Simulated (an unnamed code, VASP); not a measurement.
GaF in VASP and in the unnamed code

```
Ga F
1.0
     0.00000    2.57696    2.57696
     2.57696    0.00000    2.57696
     2.57696    2.57696    0.00000
Ga F
1 1
Direct
  0.25000 0.25000 0.25000
  0.00000 0.00000 0.00000
```

The cell was built by a generator and needn't be a form met in nature.

Alike in both runs: task relaxation of cell and atoms; functional PBE; k mesh 9 × 9 × 9; occupations fermi-dirac, width 0.05 eV; no spin polarisation.

|  | VASP | unnamed code |
| --- | --- | --- |
| version | VASP 6.6.1 | unnamed code |
| potentials or method | VASP PAW PBE potentials, release 64 (Ga_d_GW, F_GW) | unnamed-code PAW |
| plane-wave cutoff (eV) | 630 | 420 |
| valence electrons in the cell | 20 | 20 |

The unnamed code gave:

| Quantity | Value |
| --- | --- |
| gap on the k mesh at the Fermi level, each at its own relaxed structure (eV) | 2.42 |
| relaxed volume (Å³/atom) | 23.05 |
| relaxed cell length with the largest relative difference (Å) | 4.024 |
| energy change over the relaxation (meV/atom) | -208 |

Estimate VASP's values.

gap on the k mesh at the Fermi level, each at its own relaxed structure (eV): 2.23; relaxed volume (Å³/atom): 21.95; relaxed cell length with the largest relative difference (Å): 3.960; energy change over the relaxation (meV/atom): -180.

Caveats: the volume moved by over 15 %; an odd mesh through Γ misses points on the zone boundary, where band edges often lie (VASP); odd divisions of the mesh miss points on the zone boundary, where band edges often lie, so the gap on the mesh can be too wide (unnamed code); the plane-wave basis is chosen anew once the cell has moved, so the energies of steps on either side of that aren't comparable (unnamed code). Expect the measured gap to be larger: semilocal functionals such as PBE lack the derivative discontinuity.

Time and hardware:

|  | VASP | unnamed code |
| --- | --- | --- |
| wall time | not given | 12 s |
| run on | 1 core | 2 threads |
| processor | Intel Xeon 6975P-C (Granite Rapids) | Arm Neoverse V2 |
| launch command | `mpirun -np 1 vasp_std > vasp.out` | `dft run input.yaml --threads 2 --pin off --max-ram 5632MiB --backend cpu --events-out ev --progress --plain --runs-dir out` |

Each time is that of a single run on a host shared with other jobs, which can slow it. The unnamed code's time covers its whole relaxation, of 11 steps. The unnamed code was a development build.
